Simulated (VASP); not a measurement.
A run of VASP 6.6.1:

Contents of INCAR:

```
SYSTEM = Si
PREC = Accurate
ENCUT = 520
EDIFF = 1E-6
ISMEAR = -1
SIGMA = 0.05
LREAL = .FALSE.
LASPH = .TRUE.
NELM = 80
ALGO = Normal
ISIF = 2
LWAVE = .FALSE.
LCHARG = .TRUE.
GGA = PE
LELF = .TRUE.
LVHAR = .TRUE.
NBANDS = 11
```

KPOINTS

```
Automatic mesh
0
G
  8 8 10
  0 0 0
```

The input POSCAR:

```
Si
1.0
    4.0932917841      0.0000000000      0.0000000000
   -2.0466409256      3.5448972649      0.0000000000
    0.0000000000      0.0000000000      2.6369720806
Si
2
Direct
    0.3333300000      0.6666700000      0.5000000000
    0.6666700000      0.3333300000      0.5000000000
```

Potentials or basis: VASP PAW PBE potentials, release 64 (Si).

The run is started by

```bash
$ cat potpaw_PBE.64/Si/POTCAR > POTCAR
$ mpirun -np 1 vasp_std > vasp.out
```

Hardware: 1 thread of Intel(R) Xeon(R) Platinum 8488C (Sapphire Rapids), on a shared host.

Task: Estimate the wall time of this run.

Result: Wall time 24 s on 1 thread of Intel(R) Xeon(R) Platinum 8488C (Sapphire Rapids), with other jobs on the host, peak memory 0.17 GiB. Counts: scf iterations 11, k points 126.
